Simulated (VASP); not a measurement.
Given:

```
Sn
1.0
    0.00000     3.30939     3.30939
    3.30939     0.00000     3.30939
    3.30939     3.30939     0.00000
Sn
2
Cartesian
  0.12000   0.05000   0.00000
  1.65470   1.65470   1.65470
```

Calculation: PBE GGA, VASP's PBE PAW potentials (set 64) (plane waves; VASP). Numerical set-up: 400 eV cut-off, 5×5×5 Γ-centred mesh, Gaussian smearing of 0.050 eV, potentials Sn_d.

Problem. The ions are relaxed. What does this cell relax into?

Solution. 
```
Sn
1.0
    0.00000     3.30939     3.30939
    3.30939     0.00000     3.30939
    3.30939     3.30939     0.00000
Sn
2
Direct
  0.99469   0.00519   0.01281
  0.24473   0.25538   0.26287
```
Space group Fd-3m (227), at a tolerance of 0.03 Å.

Problem. How much energy does the relaxation gain?

Solution. The energy (σ→0) changes by -27.8 meV/atom, in 8 ionic steps.

The compound is Sn in the diamond structure, grey tin, stable below 13 °C. In the starting cell atoms are displaced from their ideal sites. This run relaxes the ions in a fixed cell. The displaced start keeps only inversion symmetry, which two like atoms in a cell always have, so symmetry doesn't hold the atoms back. The k-mesh is coarse (spacing up to 0.33 per Å, 2π included), so the numbers may not be converged in it.
